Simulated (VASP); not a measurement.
# AgF (P6_3mc) in VASP: further runs

The runs below take AgF through single point, with r2SCAN+D3(BJ), r2SCAN.

All numbers are computed with VASP 6.6.1; they aren't measurements. Logs are shortened: lines on timing, memory, paths and dates and some standing lists are left out, and cuts for length are marked.

### Step 1. The cell of the first run

Symmetry: P6_3mc, No. 186, hexagonal system. The conventional cell has a = 3.086 Å, b = 3.086 Å, c = 7.444 Å, α = 90.00°, β = 90.00°, γ = 120.00°. Ag (site symmetry 3m) has 4 F at 2.15 to 2.38 Å within 2.8 Å. Within 2.8 Å of F (site symmetry 3m) lie 4 Ag at 2.15 to 2.38 Å.

### Step 2. Single point, r2SCAN+D3(BJ)

POSCAR reads:

```
AgF
1.0
    3.0859288886      0.0000000000      0.0000000000
   -1.5429644443      2.6724928118      0.0000000000
    0.0000000000      0.0000000000      7.4438726084
Ag F
2 2
Direct
    0.3333333333      0.6666666667      0.0432209601
    0.6666666667      0.3333333333      0.5432209601
    0.3333333333      0.6666666667      0.3317790399
    0.6666666667      0.3333333333      0.8317790399
```

INCAR.step1 reads:

```
SYSTEM = AgF
PREC     = Accurate       ! precision mode
ENCUT    = 520            ! plane-wave cutoff, eV
ISMEAR   = 0              ! smearing method
SIGMA    = 0.01           ! smearing width, eV
LREAL    = .FALSE.        ! projectors in reciprocal space
LASPH    = .TRUE.         ! aspherical terms in the spheres
NELM     = 60             ! most SCF steps
NBANDS   = 26             ! bands
GGA      = PE             ! functional
ALGO     = Normal         ! electronic algorithm
EDIFF    = 1E-4           ! SCF threshold, eV
LWAVE    = .TRUE.         ! write WAVECAR
LCHARG   = .FALSE.        ! write CHGCAR
```

INCAR.step2 reads:

```
SYSTEM = AgF
PREC     = Accurate       ! precision mode
ENCUT    = 520            ! plane-wave cutoff, eV
EDIFF    = 1E-6           ! SCF threshold, eV
ISMEAR   = 0              ! smearing method
SIGMA    = 0.01           ! smearing width, eV
LREAL    = .FALSE.        ! projectors in reciprocal space
LASPH    = .TRUE.         ! aspherical terms in the spheres
NELM     = 60             ! most SCF steps
ALGO     = Normal         ! electronic algorithm
ISIF     = 2              ! what is computed and relaxed
LWAVE    = .FALSE.        ! write WAVECAR
LCHARG   = .FALSE.        ! write CHGCAR
METAGGA  = R2SCAN         ! meta-GGA
LMIXTAU  = .TRUE.       
IVDW     = 12             ! dispersion correction
VDW_S6   = 1.0          
VDW_S8   = 0.78981345   
VDW_A1   = 0.49484001   
VDW_A2   = 5.73083694   
NBANDS   = 26             ! bands
ISTART   = 1
```

KPOINTS reads:

```
regular mesh
0
G
  6 6 2
  0 0 0
```

Potentials or basis: VASP PAW PBE potentials, release 64 (Ag, F).

Launch:

```
$ cat potpaw_PBE.64/Ag/POTCAR potpaw_PBE.64/F/POTCAR > POTCAR
$ cp INCAR.step1 INCAR
$ mpirun -np 1 vasp_std > vasp.out
$ cp INCAR.step2 INCAR
$ mpirun -np 1 vasp_std > vasp.out
```

OUTCAR:

```text
SYSTEM = AgF
   PREC = Accurate
   ENCUT = 520
   EDIFF = 1E-6
   ISMEAR = 0
   LREAL = .FALSE.
   LASPH = .TRUE.
   NELM = 60
   ISIF = 2
   METAGGA = R2SCAN
   IVDW = 12
   ISTART = 1
 IVDW          = 12

 ion  position               nearest neighbor table
   1  0.333  0.667  0.043-   3 2.15   4 2.38   4 2.38   4 2.38
   2  0.667  0.333  0.543-   4 2.15   3 2.38   3 2.38   3 2.38
   3  0.333  0.667  0.332-   1 2.15   2 2.38   2 2.38   2 2.38
   4  0.667  0.333  0.832-   2 2.15   1 2.38   1 2.38   1 2.38

  LATTYP: Found a hexagonal cell.
 ALAT       =     3.0859288886
 C/A-ratio  =     2.4121983614

  Lattice vectors:

 A1 = (   3.0859288886,   0.0000000000,   0.0000000000)
 A2 = (  -1.5429644443,   2.6724928118,   0.0000000000)
 A3 = (   0.0000000000,   0.0000000000,   7.4438726084)

Analysis of symmetry for initial positions (statically):
=====================================================================
 Subroutine PRICEL returns:
 Original cell was already a primitive cell.

 Routine SETGRP: Setting up the symmetry group for a
 hexagonal supercell.

 Subroutine GETGRP returns: Found 12 space group operations
 (whereof  6 operations were pure point group operations)
 out of a pool of 24 trial point group operations.

The static configuration has the point symmetry C_3v.
 The point group associated with its full space group is C_6v.

Analysis of symmetry for dynamics (positions and initial velocities):
=====================================================================
 Subroutine PRICEL returns:
 Original cell was already a primitive cell.

 Routine SETGRP: Setting up the symmetry group for a
 hexagonal supercell.

 Subroutine GETGRP returns: Found 12 space group operations
 (whereof  6 operations were pure point group operations)
 out of a pool of 24 trial point group operations.

The dynamic configuration has the point symmetry C_3v.
 The point group associated with its full space group is C_6v.

 Subroutine INISYM returns: Found 12 space group operations
 (whereof  6 operations are pure point group operations),
 and found     1 'primitive' translations

----------------------------------------------------------------------------------------

                                     Primitive cell

  volume of cell :      61.3905

  direct lattice vectors                    reciprocal lattice vectors
[... 79 lines left out ...]
   NELM   =     60;   NELMIN=  2; NELMDL=  0     # of ELM steps
   EDIFF  = 0.1E-05   stopping-criterion for ELM
   LREAL  =      F    real-space projection
   EDIFFG = 0.1E-04   stopping-criterion for IOM
   NSW    =      0    number of steps for IOM
   IBRION =     -1    ionic relax: 0-MD 1-quasi-New 2-CG
   NFREE  =      0    steps in history (QN), initial steepest desc. (CG)
   ISIF   =      2    stress and relaxation
   ISYM   =      2    0-nonsym 1-usesym 2-fastsym
   POTIM  = 0.5000    time-step for ionic-motion
   TEBEG  =    0.0;   TEEND  =   0.0 temperature during run
   PSTRESS=    0.0 pullay stress
   NELECT =      36.0000    total number of electrons
   NUPDOWN=      -1.0000    fix difference up-down
   EMIN   =  10.00;   EMAX   =-10.00  energy-range for DOS
   EFERMI =   0.00;   METHOD = LEGACY
   ISMEAR =     0;   SIGMA  =   0.01  broadening in eV -4-tet -1-fermi 0-gaus
   EFERMI_NEDOS =   21; number of points for ismear=-14 and -15
   IALGO  =     38    algorithm
   IMIX   =      4    mixing-type and parameters
     AMIX     =   0.40;   BMIX     =  1.00
     AMIX_MAG =   1.60;   BMIX_MAG =  1.00
  volume/ion in A,a.u.               =      15.35       103.57
  Fermi-wavevector in a.u.,A,eV,Ry     =   1.370278  2.589449 25.547122  1.877660
  Thomas-Fermi vector in A             =   2.496078
   LORBIT       =      0    0 simple, 1 ext, 2 COOP (PROOUT), +10 PAW based schemes
   METAGGA = R2SCAN    functional components
   LHFCALC =     F    Hartree Fock is set to
   AEXX    =    0.0000 exact exchange contribution
   IVDW    =    12    specifies the selected vdW correction
   LEPSILON=     F    determine dielectric tensor
   LRPA    =     F    only Hartree local field effects (RPA)
 non-spin polarized calculation
 Gauss-broadening in eV      SIGMA  =   0.01
  energy-cutoff  :      520.00
  volume of cell :       61.39
 maximum number of plane-waves:      1672
 NGX is ok and might be reduce to    24
   NGX = 11   NGY = 11   NGZ = 27

 number of electron      35.9999983 magnetization

 Free energy of the ion-electron system (eV)
  ---------------------------------------------------
  ext. energy  EPLUGINS =         0.00000000
  ---------------------------------------------------
  free energy    TOTEN  =       -53.21936468 eV

  energy without entropy =      -53.21936468  energy(sigma->0) =      -53.21936468

 E-fermi :   2.4286     XC(G=0): -10.9912

 val. band max:        2.3103950833   @ k =   0.3333   0.1667   0.0000
 cond. band min:       3.0245662091   @ k =   0.0000   0.0000   0.0000
 fundamental gap:      0.7141711258
 Fermi energy:         2.4285969516

 k-point     1 :       0.0000    0.0000    0.0000
  band No.  band energies     occupation
      1     -20.8137      2.00000
      2     -20.7340      2.00000
      3      -3.0754      2.00000
      4      -2.7375      2.00000
      5      -1.1135      2.00000
      6      -1.1134      2.00000
[... 395 lines left out ...]
     25      17.3240      0.00000
     26      17.3240      0.00000

------------------------ aborting loop because EDIFF is reached ----------------------------------------

 Edisp (eV)   -0.44885

 E8    (eV) :    -0.1391

  FORCE on cell =-STRESS in cart. coord.  units (eV):
  Direction    XX          YY          ZZ          XY          YZ          ZX
  --------------------------------------------------------------------------------------
  -------------------------------------------------------------------------------------
  Total      -0.45091    -0.45091    -0.30722     0.00000     0.00000     0.00000
  in kB     -11.76790   -11.76790    -8.01799     0.00000     0.00000     0.00000
  external pressure =      -10.52 kB  Pullay stress =        0.00 kB

 VOLUME and BASIS-vectors are now :
 -----------------------------------------------------------------------------
  energy-cutoff  :      520.00
  volume of cell :       61.39
      direct lattice vectors                 reciprocal lattice vectors
     3.085928889  0.000000000  0.000000000     0.324051537  0.187091242  0.000000000
    -1.542964444  2.672492812  0.000000000     0.000000000  0.374182484  0.000000000
     0.000000000  0.000000000  7.443872608     0.000000000  0.000000000  0.134338677

 POSITION                                       TOTAL-FORCE (eV/Angst)
 -----------------------------------------------------------------------------------
     -0.00000      1.78166      0.32173         0.000000      0.000000      0.016185
      1.54296      0.89083      4.04367        -0.000000      0.000000      0.016185
     -0.00000      1.78166      2.46972         0.000000     -0.000000     -0.016185
      1.54296      0.89083      6.19166        -0.000000      0.000000     -0.016185
 -----------------------------------------------------------------------------------
    total drift:                               -0.000000      0.000000      0.018384

  FREE ENERGIE OF THE ION-ELECTRON SYSTEM (eV)
  ---------------------------------------------------
  free  energy   TOTEN  =       -53.6682175233 eV

  energy  without entropy=      -53.6682175233  energy(sigma->0) =      -53.66821752
```

OUTCAR.step1:

```text
SYSTEM = AgF
   PREC = Accurate
   ENCUT = 520
   ISMEAR = 0
   LREAL = .FALSE.
   LASPH = .TRUE.
   NELM = 60
[... 624 lines left out ...]
      1.54296      0.89083      4.04367        -0.000000      0.000000      0.086734
     -0.00000      1.78166      2.46972         0.000000     -0.000000     -0.086734
      1.54296      0.89083      6.19166        -0.000000      0.000000     -0.086734
 -----------------------------------------------------------------------------------
    total drift:                               -0.000000      0.000000      0.004529

  FREE ENERGIE OF THE ION-ELECTRON SYSTEM (eV)
  ---------------------------------------------------
  free  energy   TOTEN  =       -12.6678126044 eV

  energy  without entropy=      -12.6678126044  energy(sigma->0) =      -12.66781260
```

OSZICAR.step1:

```text
N       E                     dE             d eps       ncg     rms          rms(c)
DAV:   1     0.255079547970E+03    0.25508E+03   -0.19668E+04   728   0.136E+03
DAV:   2    -0.333077540682E+01   -0.25841E+03   -0.24646E+03   762   0.331E+02
DAV:   3    -0.145880720318E+02   -0.11257E+02   -0.11191E+02   832   0.729E+01
DAV:   4    -0.146527189043E+02   -0.64647E-01   -0.64630E-01   848   0.565E+00
DAV:   5    -0.146530960550E+02   -0.37715E-03   -0.37715E-03   840   0.439E-01    0.103E+01
DAV:   6    -0.127427591500E+02    0.19103E+01   -0.59959E+00   788   0.248E+01    0.726E+00
DAV:   7    -0.127036069745E+02    0.39152E-01   -0.66383E-01   752   0.752E+00    0.490E+00
DAV:   8    -0.126814654575E+02    0.22142E-01   -0.26088E-01   782   0.392E+00    0.127E+00
DAV:   9    -0.126676406595E+02    0.13825E-01   -0.37090E-02   800   0.187E+00    0.221E-01
DAV:  10    -0.126677488167E+02   -0.10816E-03   -0.34104E-03   742   0.492E-01    0.637E-02
DAV:  11    -0.126678126044E+02   -0.63788E-04   -0.10554E-04   598   0.877E-02
   1 F= -.12667813E+02 E0= -.12667813E+02  d E =-.729283E-39
```

It used 140 s of CPU time on 1 thread of AMD EPYC 7R13 Processor (Zen 3), on a shared host.

Results:

```
Free energy                : -53.6682 eV
Pressure                   : -1.1 GPa
Largest force              : 0.016 eV/Å
Band gap on the k mesh     : 0.71 eV (least direct gap 1.15 eV)
Dispersion energy per atom : -0.112 eV
```

Forces in eV/Å, atoms in the order of the input:
```
Ag   0.000  0.000  0.016
Ag   0.000  0.000  0.016
F    0.000  0.000 -0.016
F    0.000  0.000 -0.016
```

Caveat: the k points lie up to 0.42 Å⁻¹ apart; the PAW data sets were made with another functional, which shifts forces and pressure a little. A k mesh can miss the band edges.

### Step 3. Single point, r2SCAN

POSCAR is that of step 2.

INCAR.step1 reads:

```
ALGO = Normal
EDIFF = 1E-4
ENCUT = 520
GGA = PE
ISMEAR = 0
LASPH = T
LCHARG = F
LREAL = F
LWAVE = T
NBANDS = 26
NELM = 100
PREC = Accurate
SIGMA = 0.05
```

INCAR.step2 reads:

```
ALGO = Normal
EDIFF = 1E-6
ENCUT = 520
ISIF = 2
ISMEAR = 0
ISTART = 1
LASPH = T
LCHARG = F
LMIXTAU = T
LREAL = F
LWAVE = F
METAGGA = R2SCAN
NBANDS = 26
NELM = 100
PREC = Accurate
SIGMA = 0.05
```

KPOINTS reads:

```
k-points
0
Gamma
  6 6 2
```

Potentials or basis: VASP PAW PBE potentials, release 64 (Ag, F).

Launch:

```
$ cat potpaw_PBE.64/Ag/POTCAR potpaw_PBE.64/F/POTCAR > POTCAR
$ cp INCAR.step1 INCAR
$ mpirun -np 1 vasp_std > vasp.out
$ cp INCAR.step2 INCAR
$ mpirun -np 1 vasp_std > vasp.out
```

OUTCAR:

```text
EDIFF = 1E-6
   ENCUT = 520
   ISIF = 2
   ISMEAR = 0
   ISTART = 1
   LASPH = T
   LREAL = F
   METAGGA = R2SCAN
   NELM = 100
   PREC = Accurate

 ion  position               nearest neighbor table
   1  0.333  0.667  0.043-   3 2.15   4 2.38   4 2.38   4 2.38
   2  0.667  0.333  0.543-   4 2.15   3 2.38   3 2.38   3 2.38
   3  0.333  0.667  0.332-   1 2.15   2 2.38   2 2.38   2 2.38
   4  0.667  0.333  0.832-   2 2.15   1 2.38   1 2.38   1 2.38

  LATTYP: Found a hexagonal cell.
 ALAT       =     3.0859288886
 C/A-ratio  =     2.4121983614

  Lattice vectors:

 A1 = (   3.0859288886,   0.0000000000,   0.0000000000)
 A2 = (  -1.5429644443,   2.6724928118,   0.0000000000)
 A3 = (   0.0000000000,   0.0000000000,   7.4438726084)

Analysis of symmetry for initial positions (statically):
=====================================================================
 Subroutine PRICEL returns:
 Original cell was already a primitive cell.

 Routine SETGRP: Setting up the symmetry group for a
 hexagonal supercell.

 Subroutine GETGRP returns: Found 12 space group operations
 (whereof  6 operations were pure point group operations)
 out of a pool of 24 trial point group operations.

The static configuration has the point symmetry C_3v.
 The point group associated with its full space group is C_6v.

Analysis of symmetry for dynamics (positions and initial velocities):
=====================================================================
 Subroutine PRICEL returns:
 Original cell was already a primitive cell.

 Routine SETGRP: Setting up the symmetry group for a
 hexagonal supercell.

 Subroutine GETGRP returns: Found 12 space group operations
 (whereof  6 operations were pure point group operations)
[... 109 lines left out ...]
   EMIN   =  10.00;   EMAX   =-10.00  energy-range for DOS
   EFERMI =   0.00;   METHOD = LEGACY
   ISMEAR =     0;   SIGMA  =   0.05  broadening in eV -4-tet -1-fermi 0-gaus
   EFERMI_NEDOS =   21; number of points for ismear=-14 and -15
   IALGO  =     38    algorithm
   IMIX   =      4    mixing-type and parameters
     AMIX     =   0.40;   BMIX     =  1.00
     AMIX_MAG =   1.60;   BMIX_MAG =  1.00
  volume/ion in A,a.u.               =      15.35       103.57
  Fermi-wavevector in a.u.,A,eV,Ry     =   1.370278  2.589449 25.547122  1.877660
  Thomas-Fermi vector in A             =   2.496078
   LORBIT       =      0    0 simple, 1 ext, 2 COOP (PROOUT), +10 PAW based schemes
   METAGGA = R2SCAN    functional components
   LHFCALC =     F    Hartree Fock is set to
   AEXX    =    0.0000 exact exchange contribution
   IVDW    =     0    specifies the selected vdW correction
   LEPSILON=     F    determine dielectric tensor
   LRPA    =     F    only Hartree local field effects (RPA)
 non-spin polarized calculation
 Gauss-broadening in eV      SIGMA  =   0.05
  energy-cutoff  :      520.00
  volume of cell :       61.39
 maximum number of plane-waves:      1672
 NGX is ok and might be reduce to    24
   NGX = 11   NGY = 11   NGZ = 27

 number of electron      35.9999983 magnetization

 Free energy of the ion-electron system (eV)
  ---------------------------------------------------
  ext. energy  EPLUGINS =         0.00000000
  ---------------------------------------------------
  free energy    TOTEN  =       -53.21936468 eV

  energy without entropy =      -53.21936468  energy(sigma->0) =      -53.21936468

 E-fermi :   2.5673     XC(G=0): -10.9912

 val. band max:        2.3103959759   @ k =   0.3333   0.1667   0.0000
 cond. band min:       3.0245662966   @ k =   0.0000   0.0000   0.0000
 fundamental gap:      0.7141703206
 Fermi energy:         2.5673096455

 k-point     1 :       0.0000    0.0000    0.0000
  band No.  band energies     occupation
      1     -20.8136      2.00000
      2     -20.7340      2.00000
      3      -3.0754      2.00000
      4      -2.7375      2.00000
      5      -1.1135      2.00000
      6      -1.1134      2.00000
[... 395 lines left out ...]
     25      17.3240      0.00000
     26      17.3240      0.00000

------------------------ aborting loop because EDIFF is reached ----------------------------------------

  FORCE on cell =-STRESS in cart. coord.  units (eV):
  Direction    XX          YY          ZZ          XY          YZ          ZX
  --------------------------------------------------------------------------------------
  -------------------------------------------------------------------------------------
  Total        0.0123064      0.0123064      0.1380439     -0.0000000      0.0000000      0.0000000
  in kB        0.3211726      0.3211726      3.6026861     -0.0000000      0.0000000      0.0000000
  external PRESSURE =       1.4150104 kB  Pullay stress =       0.0000000 kB

 VOLUME and BASIS-vectors are now :
 -----------------------------------------------------------------------------
  energy-cutoff  :      520.00
  volume of cell :       61.39
      direct lattice vectors                 reciprocal lattice vectors
     3.085928889  0.000000000  0.000000000     0.324051537  0.187091242  0.000000000
    -1.542964444  2.672492812  0.000000000     0.000000000  0.374182484  0.000000000
     0.000000000  0.000000000  7.443872608     0.000000000  0.000000000  0.134338677

 POSITION                                       TOTAL-FORCE (eV/Angst)
 -----------------------------------------------------------------------------------
     -0.00000      1.78166      0.32173         0.000000     -0.000000      0.016405
      1.54296      0.89083      4.04367        -0.000000      0.000000      0.016405
     -0.00000      1.78166      2.46972         0.000000     -0.000000     -0.016405
      1.54296      0.89083      6.19166        -0.000000      0.000000     -0.016405
 -----------------------------------------------------------------------------------
    total drift:                               -0.000000      0.000000      0.018378

  FREE ENERGIE OF THE ION-ELECTRON SYSTEM (eV)
  ---------------------------------------------------
  free  energy   TOTEN  =       -53.2193646772 eV

  energy  without entropy=      -53.2193646772  energy(sigma->0) =      -53.21936468
```

It used 150 s of CPU time on 1 thread of AMD EPYC 7R13 Processor (Zen 3) (shared host).

What came out:

```yaml
Free_energy: -53.2194 eV
Pressure: 0.1 GPa
Largest_force: 0.016 eV/Å
Band_gap_on_the_k_mesh: 0.71 eV (least direct gap 1.15 eV)
```

Forces in eV/Å, atoms in the order of the input:
```
Ag   0.000  0.000  0.016
Ag   0.000  0.000  0.016
F    0.000  0.000 -0.016
F    0.000  0.000 -0.016
```

Levels at points of the mesh, in eV from the valence-band top:
| k point | band 16 | band 17 | band 18 | band 19 | band 20 | band 21 |
| --- | --- | --- | --- | --- | --- | --- |
| (0.00, 0.00, 0.00) | -1.34 | -0.44 | -0.44 | 0.71 | 3.99 | 6.45 |
| (0.50, 0.00, 0.00) | -0.27 | -0.21 | -0.16 | 5.54 | 5.86 | 7.22 |
| (0.00, 0.00, 0.50) | -0.79 | -0.79 | -0.79 | 2.04 | 2.04 | 8.99 |
| (0.50, 0.00, 0.50) | -0.69 | -0.35 | -0.35 | 5.59 | 5.59 | 7.81 |

Caveat: the k points lie up to 0.42 Å⁻¹ apart; the PAW data sets were made with another functional, which shifts forces and pressure a little. A k mesh can miss the band edges.
